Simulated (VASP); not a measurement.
Calculation: PBE GGA, VASP's PBE PAW potentials (set 64) (plane waves; VASP 6.6.1).

Input for VASP

**KPOINTS**
```
Automatic
0
gamma
  8 8 4
0 0 0
```

### INCAR
```
ALGO = Normal
EDIFF = 1E-7
EDIFFG = -0.01
ENCUT = 520
GGA = PE
IBRION = 2
ISIF = 4
ISMEAR = 0
LASPH = .TRUE.
LCHARG = .FALSE.
LMAXMIX = 4
LREAL = .FALSE.
LWAVE = .FALSE.
NELM = 100
NSW = 30
PREC = Accurate
SIGMA = 0.05
SYSTEM = ZrS2
```

### POSCAR
```
ZrS2
1.0
  1.8599691516  -3.2215610938   0.0000000000
  1.8599691516   3.2215610938   0.0000000000
  0.0000000000   0.0000000000   6.6115968909
Zr S
1 2
direct
  0.0000000000   0.0000000000   0.0000000000
  0.3333330000   0.6666670000   0.2214904522
  0.6666670000   0.3333330000   0.7785095478
```

POTCAR, in this order: Zr_sv S (PBE.64 set). Program: vasp_std.

The resulting files:

### OUTCAR
```
 ion  position               nearest neighbor table
   1  0.000  0.000  0.000-   2 2.60   3 2.60   3 2.60   2 2.60   3 2.60   2 2.60
   2  0.333  0.667  0.221-   1 2.60   1 2.60   1 2.60
   3  0.667  0.333  0.779-   1 2.60   1 2.60   1 2.60
  LATTYP: Found a hexagonal cell.
 ALAT       =     3.7199383229
 C/A-ratio  =     1.7773404603
 Subroutine PRICEL returns:
 Original cell was already a primitive cell.
 Subroutine GETGRP returns: Found 12 space group operations
The static configuration has the point symmetry D_3d.
The dynamic configuration has the point symmetry D_3d.
 Subroutine INISYM returns: Found 12 space group operations
 Subroutine IBZKPT returns following result:
 Found     35 irreducible k-points:

 Following reciprocal coordinates:
            Coordinates               Weight
  0.000000  0.000000  0.000000      1.000000
  0.125000  0.000000  0.000000      6.000000
  0.250000  0.000000  0.000000      6.000000
  0.375000  0.000000  0.000000      6.000000
  0.500000  0.000000  0.000000      3.000000
  0.125000  0.125000  0.000000      6.000000
  0.250000  0.125000  0.000000     12.000000
  0.375000  0.125000  0.000000     12.000000
  0.250000  0.250000  0.000000      6.000000
  0.375000  0.250000  0.000000      6.000000
  0.000000  0.000000  0.250000      2.000000
  0.125000  0.000000  0.250000      6.000000
  0.000000  0.125000  0.250000      6.000000
  0.250000  0.000000  0.250000      6.000000
  0.000000  0.250000  0.250000      6.000000
  0.375000  0.000000  0.250000      6.000000
  0.000000  0.375000  0.250000      6.000000
  0.500000  0.000000  0.250000      6.000000
  0.125000  0.125000  0.250000     12.000000
  0.250000  0.125000  0.250000     12.000000
 -0.125000  0.375000  0.250000     12.000000
  0.375000  0.125000  0.250000     12.000000
 -0.125000  0.500000  0.250000     12.000000
  0.250000  0.250000  0.250000     12.000000
  0.375000  0.250000  0.250000     12.000000
  0.000000  0.000000  0.500000      1.000000
  0.125000  0.000000  0.500000      6.000000
  0.250000  0.000000  0.500000      6.000000
  0.375000  0.000000  0.500000      6.000000
  0.500000  0.000000  0.500000      3.000000
  0.125000  0.125000  0.500000      6.000000
  0.250000  0.125000  0.500000     12.000000
  0.375000  0.125000  0.500000     12.000000
  0.250000  0.250000  0.500000      6.000000
  0.375000  0.250000  0.500000      6.000000
   k-points           NKPTS =     35   k-points in BZ     NKDIM =     35   number of bands    NBANDS=     16
   number of dos      NEDOS =    301   number of ions     NIONS =      3
   total plane-waves  NPLWV =  39200
   dimension x,y,z NGX =    28 NGY =   28 NGZ =   50
   dimension x,y,z NGXF=    56 NGYF=   56 NGZF=  100
   ions per type =               1   2
   PREC   = accura    normal or accurate (medium, high low for compatibility)
   ISTART =      0    job   : 0-new  1-cont  2-samecut
   ICHARG =      2    charge: 1-file 2-atom 10-const
   ISPIN  =      1    spin polarized calculation?
   LNONCOLLINEAR =      F non collinear calculations
   LSORBIT =      F    spin-orbit coupling
   INIWAV =      1    electr: 0-lowe 1-rand  2-diag
   ENCUT  =  520.0 eV  38.22 Ry    6.18 a.u.   6.92  6.92 12.29*2*pi/ulx,y,z
   NELM   =    100;   NELMIN=  2; NELMDL= -5     # of ELM steps
   EDIFF  = 0.1E-06   stopping-criterion for ELM
   LREAL  =      F    real-space projection
   NLSPLINE    = F    spline interpolate recip. space projectors
   LMAXMIX     =    4 max onsite mixed and CHGCAR
   VOSKOWN=      0    Vosko Wilk Nusair interpolation
   EDIFFG = -.1E-01   stopping-criterion for IOM
   NSW    =     30    number of steps for IOM
...
```

### OSZICAR
```
       N       E                     dE             d eps       ncg     rms          rms(c)
DAV:   1     0.177482494897E+03    0.17748E+03   -0.11807E+04  1128   0.136E+03
DAV:   2    -0.128641407411E+02   -0.19035E+03   -0.18788E+03  1432   0.307E+02
DAV:   3    -0.234427120096E+02   -0.10579E+02   -0.10415E+02  2024   0.695E+01
DAV:   4    -0.237087877501E+02   -0.26608E+00   -0.26601E+00  1600   0.920E+00
DAV:   5    -0.237163030188E+02   -0.75153E-02   -0.75150E-02  1832   0.129E+00    0.153E+01
DAV:   6    -0.214707216232E+02    0.22456E+01   -0.96138E+00  1304   0.169E+01    0.783E+00
DAV:   7    -0.214215206656E+02    0.49201E-01   -0.63761E-01  1744   0.486E+00    0.363E+00
DAV:   8    -0.214229905100E+02   -0.14698E-02   -0.91351E-02  1496   0.206E+00    0.645E-01
DAV:   9    -0.214243086311E+02   -0.13181E-02   -0.11072E-02  1680   0.737E-01    0.460E-01
DAV:  10    -0.214245531031E+02   -0.24447E-03   -0.15794E-03  1536   0.293E-01    0.155E-01
DAV:  11    -0.214246081162E+02   -0.55013E-04   -0.17810E-04  1424   0.939E-02    0.509E-02
DAV:  12    -0.214246410323E+02   -0.32916E-04   -0.70590E-05  1504   0.568E-02    0.310E-02
DAV:  13    -0.214246448806E+02   -0.38483E-05   -0.33483E-06  1592   0.131E-02    0.104E-02
DAV:  14    -0.214246456401E+02   -0.75948E-06   -0.15856E-06  1552   0.908E-03    0.999E-04
DAV:  15    -0.214246457423E+02   -0.10226E-06   -0.87322E-08  1160   0.211E-03    0.768E-04
DAV:  16    -0.214246457843E+02   -0.42001E-07   -0.10980E-08  1000   0.730E-04
   1 F= -.21424646E+02 E0= -.21424646E+02  d E =-.214246E+02
       N       E                     dE             d eps       ncg     rms          rms(c)
DAV:   1    -0.214336146139E+02   -0.89689E-02   -0.75486E-01  1120   0.485E+00    0.693E-01
DAV:   2    -0.214341774938E+02   -0.56288E-03   -0.33666E-02  1208   0.117E+00    0.279E-01
DAV:   3    -0.214338851648E+02    0.29233E-03   -0.10777E-03  1840   0.216E-01    0.181E-01
DAV:   4    -0.214337612027E+02    0.12396E-03   -0.10246E-03  1248   0.189E-01    0.439E-02
DAV:   5    -0.214337550492E+02    0.61535E-05   -0.80898E-05  1424   0.588E-02    0.213E-02
DAV:   6    -0.214337522223E+02    0.28269E-05   -0.30481E-05  1240   0.315E-02    0.926E-03
DAV:   7    -0.214337528854E+02   -0.66304E-06   -0.43913E-06  1368   0.132E-02    0.232E-03
DAV:   8    -0.214337529150E+02   -0.29653E-07   -0.23690E-07  1168   0.318E-03
   2 F= -.21433753E+02 E0= -.21433753E+02  d E =-.910713E-02
       N       E                     dE             d eps       ncg     rms          rms(c)
DAV:   1    -0.214382887239E+02   -0.45358E-02   -0.13142E+00  1120   0.641E+00    0.936E-01
DAV:   2    -0.214392502303E+02   -0.96151E-03   -0.58417E-02  1184   0.154E+00    0.377E-01
DAV:   3    -0.214387369142E+02    0.51332E-03   -0.19111E-03  1832   0.287E-01    0.246E-01
DAV:   4    -0.214385123248E+02    0.22459E-03   -0.18743E-03  1224   0.255E-01    0.596E-02
DAV:   5    -0.214385007370E+02    0.11588E-04   -0.14697E-04  1368   0.797E-02    0.287E-02
DAV:   6    -0.214384950794E+02    0.56576E-05   -0.57631E-05  1296   0.434E-02    0.124E-02
DAV:   7    -0.214384962324E+02   -0.11530E-05   -0.79632E-06  1376   0.179E-02    0.320E-03
DAV:   8    -0.214384963122E+02   -0.79786E-07   -0.53313E-07  1416   0.441E-03
   3 F= -.21438496E+02 E0= -.21438496E+02  d E =-.138505E-01
       N       E                     dE             d eps       ncg     rms          rms(c)
DAV:   1    -0.214505119490E+02   -0.12016E-01   -0.53139E-01  1120   0.572E+00    0.612E-01
DAV:   2    -0.214425030574E+02    0.80089E-02   -0.31525E-02  1248   0.120E+00    0.295E-01
DAV:   3    -0.214411439811E+02    0.13591E-02   -0.32820E-03  1528   0.366E-01    0.132E-01
DAV:   4    -0.214407804951E+02    0.36349E-03   -0.96646E-04  1584   0.215E-01    0.431E-02
DAV:   5    -0.214407598858E+02    0.20609E-04   -0.12426E-04  1504   0.675E-02    0.210E-02
DAV:   6    -0.214407644077E+02   -0.45219E-05   -0.15226E-05  1432   0.275E-02    0.891E-03
DAV:   7    -0.214407663506E+02   -0.19429E-05   -0.49809E-06  1192   0.149E-02    0.427E-03
DAV:   8    -0.214407669473E+02   -0.59668E-06   -0.56080E-07  1480   0.613E-03    0.202E-03
DAV:   9    -0.214407670054E+02   -0.58178E-07   -0.35162E-07  1104   0.337E-03
   4 F= -.21440767E+02 E0= -.21440767E+02  d E =-.227069E-02
       N       E                     dE             d eps       ncg     rms          rms(c)
DAV:   1    -0.214495648458E+02   -0.87979E-02   -0.44198E-01  1120   0.521E+00    0.559E-01
DAV:   2    -0.214428752675E+02    0.66896E-02   -0.26503E-02  1264   0.110E+00    0.269E-01
DAV:   3    -0.214417482975E+02    0.11270E-02   -0.26898E-03  1520   0.331E-01    0.120E-01
DAV:   4    -0.214414394755E+02    0.30882E-03   -0.81355E-04  1584   0.197E-01    0.395E-02
DAV:   5    -0.214414216658E+02    0.17810E-04   -0.10332E-04  1504   0.616E-02    0.193E-02
DAV:   6    -0.214414251345E+02   -0.34688E-05   -0.12638E-05  1416   0.252E-02    0.819E-03
DAV:   7    -0.214414267092E+02   -0.15746E-05   -0.41934E-06  1208   0.136E-02    0.394E-03
DAV:   8    -0.214414271975E+02   -0.48832E-06   -0.47519E-07  1448   0.567E-03    0.187E-03
DAV:   9    -0.214414272390E+02   -0.41551E-07   -0.29474E-07  1008   0.309E-03
   5 F= -.21441427E+02 E0= -.21441427E+02  d E =-.293093E-02
       N       E                     dE             d eps       ncg     rms          rms(c)
DAV:   1    -0.214414411343E+02   -0.13937E-04   -0.77065E-04  1120   0.218E-01    0.229E-02
DAV:   2    -0.214414295527E+02    0.11582E-04   -0.45657E-05  1256   0.459E-02    0.113E-02
DAV:   3    -0.214414274873E+02    0.20654E-05   -0.47547E-06  1512   0.139E-02    0.503E-03
DAV:   4    -0.214414268845E+02    0.60279E-06   -0.13664E-06  1584   0.806E-03    0.170E-03
DAV:   5    -0.214414268747E+02    0.97261E-08   -0.17221E-07   872   0.261E-03
   6 F= -.21441427E+02 E0= -.21441427E+02  d E =-.293056E-02
       N       E                     dE             d eps       ncg     rms          rms(c)
DAV:   1    -0.214414388224E+02   -0.11938E-04   -0.20466E-03  1120   0.252E-01    0.344E-02
DAV:   2    -0.214414401290E+02   -0.13067E-05   -0.89641E-05  1176   0.606E-02    0.145E-02
DAV:   3    -0.214414395326E+02    0.59642E-06   -0.31101E-06  1824   0.115E-02    0.937E-03
DAV:   4    -0.214414394298E+02    0.10283E-06   -0.24688E-06  1248   0.944E-03    0.214E-03
DAV:   5    -0.214414394048E+02    0.24919E-07   -0.19110E-07  1024   0.292E-03
   7 F= -.21441439E+02 E0= -.21441439E+02  d E =-.125301E-04
```

### OUTCAR
```
------------------------ aborting loop because EDIFF is reached ----------------------------------------
  FORCE on cell =-STRESS in cart. coord.  units (eV):
  Direction    XX          YY          ZZ          XY          YZ          ZX
  --------------------------------------------------------------------------------------
  Total       -0.0295209     -0.0295209     -0.0256057      0.0000000      0.0000000      0.0000000
  in kB       -0.5969417     -0.5969417     -0.5177712      0.0000000      0.0000000      0.0000000
  external PRESSURE =      -0.5705516 kB  Pullay stress =       0.0000000 kB
  volume of cell :       79.23
      direct lattice vectors                 reciprocal lattice vectors
     1.842741907 -3.191722627  0.000000000     0.271334796 -0.156655217  0.000000000
     1.842741907  3.191722627  0.000000000     0.271334796  0.156655217  0.000000000
    -0.000000000  0.000000000  6.735794437    -0.000000000  0.000000000  0.148460588
 POSITION                                       TOTAL-FORCE (eV/Angst)
 -----------------------------------------------------------------------------------
      0.00000     -0.00000      0.00000         0.000000     -0.000000     -0.000000
      1.84274      1.06391      1.44897         0.000000     -0.000000     -0.002750
      1.84274     -1.06391      5.28682        -0.000000      0.000000      0.002750
 -----------------------------------------------------------------------------------
    total drift:                               -0.000000      0.000000      0.000000
  FREE ENERGIE OF THE ION-ELECTRON SYSTEM (eV)
  ---------------------------------------------------
  free  energy   TOTEN  =       -21.4414394048 eV

  energy  without entropy=      -21.4414394048  energy(sigma->0) =      -21.44143940

 reached required accuracy - stopping structural energy minimisation
```
(Selected blocks of OUTCAR.)

**CONTCAR**
```
ZrS2
   1.00000000000000
     1.8427419067542972   -3.1917226271827115    0.0000000000000000
     1.8427419067542972    3.1917226271827115    0.0000000000000000
    -0.0000000000000000    0.0000000000000000    6.7357944366218225
  Zr              S
     1     2
Direct
     0.0000000000000000    0.0000000000000000    0.0000000000000000
     0.3333330000000032    0.6666669999999968    0.2151149045384033
     0.6666669999999968    0.3333330000000032    0.7848850954615968
```

Without a dispersion term in the relaxation, distances and binding between the weakly bound layers, chains or molecules are unreliable, and so is what depends on them.

The compound is ZrS2 in the 1T layered structure. This cell is one point of a volume scan, at 1.03 of the reference volume. Symmetry was kept, so distortions that lower it aren't found.
